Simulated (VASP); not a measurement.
Method: PBE GGA with D3 dispersion (Becke-Johnson damping), VASP's PBE PAW potentials (set 64) (plane waves; VASP).

VASP ran on this input.

### INCAR
```
ALGO=Normal
DIPOL=0.5 0.5 0.5
EDIFF=1E-5
EDIFFG=-0.03
ENCUT=350
GGA=PE
IBRION=2
IDIPOL=3
ISIF=2
ISMEAR=1
IVDW=12
LASPH=.TRUE.
LCHARG=.FALSE.
LDIPOL=.TRUE.
LMAXMIX=6
LREAL=Auto
LWAVE=.TRUE.
NELM=100
NELMIN=4
NSW=70
PREC=Normal
SIGMA=0.1
SYMPREC=1E-4
SYSTEM=WSe2 on Sb
```

File KPOINTS:
```
Regular mesh
0
Gamma
  3 3 1
```

File POSCAR:
```
WSe2 on Sb
1
    8.6780640000     0.0000000000     0.0000000000
   -4.3390320000     7.5154240000     0.0000000000
    0.0000000000     0.0000000000    26.5067700000
Sb W Se
16 7 14
Direct
  0.0000000000   0.0000000000   0.2829470000
  0.1666670000   0.3333330000   0.3397780000
  0.3333330000   0.1666670000   0.4246710000
  0.0000000000   0.0000000000   0.4815030000
  0.0000000000   0.5000000000   0.2829470000
  0.1666670000   0.8333330000   0.3397780000
  0.3333330000   0.6666670000   0.4246710000
  0.0000000000   0.5000000000   0.4815030000
  0.5000000000   0.0000000000   0.2829470000
  0.6666670000   0.3333330000   0.3397780000
  0.8333330000   0.1666670000   0.4246710000
  0.5000000000   0.0000000000   0.4815030000
  0.5000000000   0.5000000000   0.2829470000
  0.6666670000   0.8333330000   0.3397780000
  0.8333330000   0.6666670000   0.4246710000
  0.5000000000   0.5000000000   0.4815030000
  0.2380950000   0.0476190000   0.6539810000
  0.3809520000   0.4761900000   0.6539810000
  0.5238100000   0.9047620000   0.6539810000
  0.6666670000   0.3333330000   0.6539810000
  0.8095240000   0.7619050000   0.6539810000
  0.9523810000   0.1904760000   0.6539810000
  0.0952380000   0.6190480000   0.6539810000
  0.1904760000   0.2380950000   0.7170530000
  0.1904760000   0.2380950000   0.5909090000
  0.3333330000   0.6666670000   0.7170530000
  0.3333330000   0.6666670000   0.5909090000
  0.4761900000   0.0952380000   0.7170530000
  0.4761900000   0.0952380000   0.5909090000
  0.6190480000   0.5238100000   0.7170530000
  0.6190480000   0.5238100000   0.5909090000
  0.7619050000   0.9523810000   0.7170530000
  0.7619050000   0.9523810000   0.5909090000
  0.9047620000   0.3809520000   0.7170530000
  0.9047620000   0.3809520000   0.5909090000
  0.0476190000   0.8095240000   0.7170530000
  0.0476190000   0.8095240000   0.5909090000
```

POTCAR, in this order: Sb W Se (PBE.64 set). Program: vasp_std.

Output

**OSZICAR**
```
...
DAV:   1    -0.216271941770E+03   -0.83240E-02   -0.47441E-01   738   0.152E+00    0.223E-01
DAV:   2    -0.216273361648E+03   -0.14199E-02   -0.17154E-02   932   0.275E-01    0.125E-01
DAV:   3    -0.216273252781E+03    0.10887E-03   -0.80153E-04   948   0.778E-02    0.830E-02
DAV:   4    -0.216273251296E+03    0.14854E-05   -0.31029E-04  1052   0.550E-02    0.544E-02
DAV:   5    -0.216273240005E+03    0.11291E-04   -0.29989E-04   988   0.579E-02    0.225E-02
DAV:   6    -0.216273232070E+03    0.79354E-05   -0.75904E-05   892   0.280E-02
  28 F= -.23054463E+03 E0= -.23054484E+03  d E =-.330808E-02
       N       E                     dE             d eps       ncg     rms          rms(c)
DAV:   1    -0.216279882302E+03   -0.66423E-02   -0.61064E-01   738   0.173E+00    0.253E-01
DAV:   2    -0.216281738111E+03   -0.18558E-02   -0.22286E-02   932   0.313E-01    0.141E-01
DAV:   3    -0.216281589334E+03    0.14878E-03   -0.10416E-03   956   0.884E-02    0.950E-02
DAV:   4    -0.216281590034E+03   -0.69932E-06   -0.40328E-04  1044   0.616E-02    0.620E-02
DAV:   5    -0.216281573050E+03    0.16984E-04   -0.38147E-04   988   0.651E-02    0.251E-02
DAV:   6    -0.216281562573E+03    0.10477E-04   -0.95207E-05   916   0.317E-02    0.147E-02
DAV:   7    -0.216281563609E+03   -0.10358E-05   -0.20541E-05   628   0.133E-02
  29 F= -.23054581E+03 E0= -.23054603E+03  d E =-.449486E-02
       N       E                     dE             d eps       ncg     rms          rms(c)
DAV:   1    -0.216288392247E+03   -0.68297E-02   -0.25411E-01   738   0.112E+00    0.168E-01
DAV:   2    -0.216289318581E+03   -0.92633E-03   -0.11222E-02   932   0.219E-01    0.897E-02
DAV:   3    -0.216289241316E+03    0.77264E-04   -0.56903E-04   924   0.664E-02    0.573E-02
DAV:   4    -0.216289238742E+03    0.25747E-05   -0.17113E-04  1020   0.408E-02    0.399E-02
DAV:   5    -0.216289231026E+03    0.77161E-05   -0.11356E-04   964   0.349E-02    0.216E-02
DAV:   6    -0.216289230423E+03    0.60212E-06   -0.30927E-05   684   0.167E-02
  30 F= -.23054787E+03 E0= -.23054809E+03  d E =-.205698E-02
       N       E                     dE             d eps       ncg     rms          rms(c)
DAV:   1    -0.216300859718E+03   -0.11629E-01   -0.22846E+00   738   0.336E+00    0.501E-01
DAV:   2    -0.216309171521E+03   -0.83118E-02   -0.10016E-01   932   0.656E-01    0.271E-01
DAV:   3    -0.216308473749E+03    0.69777E-03   -0.49809E-03   932   0.197E-01    0.175E-01
DAV:   4    -0.216308446576E+03    0.27173E-04   -0.15398E-03  1020   0.123E-01    0.122E-01
DAV:   5    -0.216308357927E+03    0.88650E-04   -0.10510E-03   996   0.105E-01    0.646E-02
DAV:   6    -0.216308349021E+03    0.89058E-05   -0.28637E-04   924   0.493E-02    0.342E-02
DAV:   7    -0.216308353193E+03   -0.41722E-05   -0.86728E-05   932   0.254E-02
  31 F= -.23055020E+03 E0= -.23055041E+03  d E =-.438698E-02
       N       E                     dE             d eps       ncg     rms          rms(c)
DAV:   1    -0.216315190683E+03   -0.68417E-02   -0.21655E-01   738   0.103E+00    0.210E-01
DAV:   2    -0.216316202527E+03   -0.10118E-02   -0.12209E-02   948   0.233E-01    0.128E-01
DAV:   3    -0.216316162542E+03    0.39985E-04   -0.52240E-04   932   0.600E-02    0.938E-02
DAV:   4    -0.216316166900E+03   -0.43584E-05   -0.21488E-04  1052   0.484E-02    0.488E-02
DAV:   5    -0.216316162291E+03    0.46094E-05   -0.32008E-04  1028   0.590E-02    0.206E-02
DAV:   6    -0.216316142163E+03    0.20128E-04   -0.83917E-05   828   0.292E-02    0.102E-02
DAV:   7    -0.216316142207E+03   -0.43843E-07   -0.12158E-05   580   0.940E-03
  32 F= -.23055238E+03 E0= -.23055260E+03  d E =-.218507E-02
       N       E                     dE             d eps       ncg     rms          rms(c)
DAV:   1    -0.216317840388E+03   -0.16982E-02   -0.19190E-02   744   0.305E-01    0.640E-02
DAV:   2    -0.216317929330E+03   -0.88942E-04   -0.10930E-03   940   0.699E-02    0.368E-02
DAV:   3    -0.216317924805E+03    0.45250E-05   -0.47560E-05   828   0.182E-02    0.269E-02
DAV:   4    -0.216317923680E+03    0.11252E-05   -0.14569E-05   604   0.142E-02
  33 F= -.23055250E+03 E0= -.23055271E+03  d E =-.229982E-02
       N       E                     dE             d eps       ncg     rms          rms(c)
DAV:   1    -0.216321486854E+03   -0.35620E-02   -0.10096E-01   738   0.707E-01    0.121E-01
DAV:   2    -0.216321820893E+03   -0.33404E-03   -0.40824E-03   924   0.139E-01    0.731E-02
DAV:   3    -0.216321804717E+03    0.16176E-04   -0.23294E-04   956   0.411E-02    0.551E-02
DAV:   4    -0.216321803245E+03    0.14722E-05   -0.77651E-05   788   0.313E-02
  34 F= -.23055380E+03 E0= -.23055401E+03  d E =-.129924E-02
       N       E                     dE             d eps       ncg     rms          rms(c)
DAV:   1    -0.216323992212E+03   -0.21875E-02   -0.62508E-02   738   0.558E-01    0.962E-02
DAV:   2    -0.216324188535E+03   -0.19632E-03   -0.25318E-03   924   0.114E-01    0.599E-02
DAV:   3    -0.216324181089E+03    0.74464E-05   -0.23136E-04   940   0.405E-02    0.438E-02
DAV:   4    -0.216324179264E+03    0.18244E-05   -0.46984E-05   732   0.249E-02
  35 F= -.23055414E+03 E0= -.23055435E+03  d E =-.163961E-02
       N       E                     dE             d eps       ncg     rms          rms(c)
DAV:   1    -0.216325362221E+03   -0.11811E-02   -0.55369E-02   738   0.530E-01    0.104E-01
DAV:   2    -0.216325642481E+03   -0.28026E-03   -0.34294E-03   948   0.125E-01    0.555E-02
DAV:   3    -0.216325641590E+03    0.89047E-06   -0.20989E-04   940   0.370E-02    0.336E-02
DAV:   4    -0.216325642990E+03   -0.13991E-05   -0.44688E-05   756   0.230E-02
  36 F= -.23055492E+03 E0= -.23055514E+03  d E =-.785079E-03
       N       E                     dE             d eps       ncg     rms          rms(c)
DAV:   1    -0.216326117216E+03   -0.47563E-03   -0.25032E-02   744   0.357E-01    0.689E-02
DAV:   2    -0.216326242693E+03   -0.12548E-03   -0.15460E-03   956   0.838E-02    0.401E-02
DAV:   3    -0.216326242955E+03   -0.26201E-06   -0.94561E-05   916   0.246E-02    0.251E-02
DAV:   4    -0.216326244455E+03   -0.14997E-05   -0.20086E-05   636   0.163E-02
  37 F= -.23055507E+03 E0= -.23055528E+03  d E =-.927967E-03
       N       E                     dE             d eps       ncg     rms          rms(c)
DAV:   1    -0.216326991848E+03   -0.74889E-03   -0.50093E-02   738   0.501E-01    0.660E-02
DAV:   2    -0.216327147921E+03   -0.15607E-03   -0.19172E-03   932   0.943E-02    0.480E-02
DAV:   3    -0.216327143023E+03    0.48987E-05   -0.12411E-04   924   0.287E-02    0.313E-02
DAV:   4    -0.216327144438E+03   -0.14155E-05   -0.28636E-05   660   0.194E-02
  38 F= -.23055554E+03 E0= -.23055576E+03  d E =-.474626E-03
       N       E                     dE             d eps       ncg     rms          rms(c)
DAV:   1    -0.216327621979E+03   -0.47896E-03   -0.57106E-02   738   0.535E-01    0.710E-02
DAV:   2    -0.216327797141E+03   -0.17516E-03   -0.21731E-03   924   0.101E-01    0.531E-02
DAV:   3    -0.216327792817E+03    0.43235E-05   -0.15068E-04   916   0.313E-02    0.339E-02
DAV:   4    -0.216327794709E+03   -0.18912E-05   -0.33183E-05   676   0.211E-02
  39 F= -.23055574E+03 E0= -.23055596E+03  d E =-.672824E-03
       N       E                     dE             d eps       ncg     rms          rms(c)
DAV:   1    -0.216328790090E+03   -0.99727E-03   -0.16372E-02   738   0.287E-01    0.462E-02
DAV:   2    -0.216328845943E+03   -0.55853E-04   -0.71869E-04   924   0.613E-02    0.295E-02
DAV:   3    -0.216328844280E+03    0.16634E-05   -0.70765E-05   868   0.227E-02    0.187E-02
DAV:   4    -0.216328843913E+03    0.36654E-06   -0.12798E-05   612   0.134E-02
  40 F= -.23055606E+03 E0= -.23055627E+03  d E =-.318588E-03
```

**OUTCAR**
```
------------------------ aborting loop because EDIFF is reached ----------------------------------------
 Edisp (eV)  -14.22721
  FORCE on cell =-STRESS in cart. coord.  units (eV):
  Direction    XX          YY          ZZ          XY          YZ          ZX
  --------------------------------------------------------------------------------------
  Total      -7.85219    -7.85219     0.45848     0.00000     0.00000    -0.00000
  in kB      -7.27726    -7.27726     0.42491     0.00000     0.00000    -0.00000
  external pressure =       -4.71 kB  Pullay stress =        0.00 kB
  volume of cell :     1728.75
      direct lattice vectors                 reciprocal lattice vectors
     8.678064000  0.000000000  0.000000000     0.115233075  0.066529846  0.000000000
    -4.339032000  7.515424000  0.000000000     0.000000000  0.133059692  0.000000000
     0.000000000  0.000000000 26.506770000     0.000000000  0.000000000  0.037726211
 POSITION                                       TOTAL-FORCE (eV/Angst)
 -----------------------------------------------------------------------------------
     -0.00000      0.00000      7.34830        -0.000000      0.000000      0.002830
      0.00805      2.49369      8.88320        -0.002658     -0.012490      0.003721
      2.18110      1.21598     11.13589         0.010342     -0.006891     -0.013608
     -0.00000      0.00000     12.66861        -0.000000      0.000000     -0.028239
      6.49934      3.74214      7.38403        -0.000558     -0.007573      0.000509
     -2.18345      6.26161      8.88320        -0.009488      0.008547      0.003721
     -0.00000      5.01029     10.99441        -0.000000      0.000000      0.003327
     -2.13399      3.83057     12.59305        -0.003755     -0.007788     -0.001411
      4.33016      0.01576      7.38403        -0.006279      0.004269      0.000509
      4.33904      2.50514      8.92840        -0.000000      0.000000     -0.016577
      6.53444      1.28090     11.13589         0.000797      0.012401     -0.013608
      0.04533      7.44823     12.59305        -0.004867      0.007145     -0.001411
      2.18760      3.75752      7.38403         0.006837      0.003303      0.000509
      2.17541      6.27554      8.88320         0.012146      0.003943      0.003721
      4.30155      5.01855     11.13589        -0.011138     -0.005511     -0.013608
      2.08866      3.75205     12.59305         0.008622      0.000642     -0.001411
      1.85192      0.35848     17.43405         0.011664      0.000909     -0.002776
      1.23903      3.58266     17.43305         0.008621      0.002204     -0.001584
      0.61684      6.79713     17.43305        -0.006219      0.006364     -0.001584
      4.33904      2.50514     17.46925        -0.000000      0.000000     -0.006227
      3.72353      5.73237     17.43405        -0.005044     -0.010556     -0.002776
      7.44165      1.42457     17.43405        -0.006619      0.009647     -0.002776
     -1.85588      4.65106     17.43305        -0.002402     -0.008567     -0.001584
      0.61875      1.79094     19.11807         0.001550      0.006537      0.005636
      0.62006      1.79776     15.74120        -0.000061     -0.000719      0.005225
     -0.00000      5.01029     19.11721        -0.000000      0.000000      0.006701
     -0.00000      5.01029     15.73011         0.000000      0.000000      0.007140
      3.71184      0.70310     19.12829         0.003311      0.006697      0.020838
      3.71509      0.73265     15.77645        -0.002080     -0.005335     -0.006202
      3.09201      3.94933     19.12829         0.004144     -0.006216      0.020838
      3.11598      3.93174     15.77645        -0.003581      0.004469     -0.006202
      2.47866      7.15580     19.11807        -0.006436     -0.001926      0.005636
      2.47209      7.15353     15.74120         0.000653      0.000307      0.005225
      6.21324      2.86300     19.12829        -0.007455     -0.000481      0.020838
      6.18603      2.85104     15.77645         0.005660      0.000867     -0.006202
     -3.09740      6.08410     19.11807         0.004886     -0.004611      0.005636
     -3.09216      6.07955     15.74120        -0.000592      0.000412      0.005225
 -----------------------------------------------------------------------------------
    total drift:                                0.003102     -0.001664      0.093550
  FREE ENERGIE OF THE ION-ELECTRON SYSTEM (eV)
  ---------------------------------------------------
  free  energy   TOTEN  =      -230.5560582439 eV

  energy  without entropy=     -230.5567056545  energy(sigma->0) =     -230.55627405

 reached required accuracy - stopping structural energy minimisation
```
(Selected blocks of OUTCAR.)

File CONTCAR:
```
WSe2 on Sb
   1.00000000000000
     8.6780639999999991    0.0000000000000000    0.0000000000000000
    -4.3390319999999996    7.5154240000000003    0.0000000000000000
     0.0000000000000000    0.0000000000000000   26.5067699999999995
  Sb              W               Se
    16     7    14
Direct
     0.0000000000000000    0.0000000000000000    0.2772236251810550
     0.1668325227355382    0.3318098060135805    0.3351294252143836
     0.3322336822091654    0.1617985096191805    0.4201150625242179
     0.0000000000000000    0.0000000000000000    0.4779386658350556
     0.9979029574238745    0.4979285954801694    0.2785713294062070
     0.1649782832780327    0.8331674772644617    0.3351294252143836
     0.3333330000000032    0.6666669999999968    0.4147774529009889
     0.0089413309239415    0.5096943226146923    0.4750879134653939
     0.5000256380562955    0.0020970425761258    0.2785713294062070
     0.6666669999999968    0.3333330000000032    0.3368345611376584
     0.8382014903808195    0.1704361725899755    0.4201150625242179
     0.5007529916907508    0.9910586690760582    0.4750879134653939
     0.5020714045198302    0.4999743619437048    0.2785713294062070
     0.6681901939864192    0.8350217167219671    0.3351294252143836
     0.8295638274100250    0.6677663177908346    0.4201150625242179
     0.4903056773853078    0.4992470083092491    0.4750879134653939
     0.2372525027877049    0.0476998232340644    0.6577207174438741
     0.3811312122698849    0.4767071984154320    0.6576828994531138
     0.5232928015845679    0.9044240138544529    0.6576828994531138
     0.6666669999999968    0.3333330000000032    0.6590485513014045
     0.8104473204463667    0.7627474972122953    0.6577207174438741
     0.9523001767659356    0.1895526795536334    0.6577207174438741
     0.0955759861455472    0.6188687877301157    0.6576828994531138
     0.1904510970038242    0.2383022078943876    0.7212523125960736
     0.1910566060620461    0.2392096057509059    0.5938558401788507
     0.3333330000000032    0.6666669999999968    0.7212200430608539
     0.3333330000000032    0.6666669999999968    0.5934373437803058
     0.4745039877436932    0.0935536854941419    0.7216377874177601
     0.4768442873857900    0.0974862472980848    0.5951856312343767
     0.6190496977504486    0.5254960122563068    0.7216377874177601
     0.6206419599122945    0.5231557126142103    0.5951856312343767
     0.7616977921056125    0.9521488891094437    0.7212523125960736
     0.7607903942490941    0.9518470003111472    0.5938558401788507
     0.9064463145058581    0.3809503022495512    0.7216377874177601
     0.9025137527019150    0.3793580400877051    0.5951856312343767
     0.0478511108905562    0.8095489029961755    0.7212523125960736
     0.0481529996888527    0.8089433939379541    0.5938558401788507
```

The cell is a stack of two materials on one in-plane lattice.
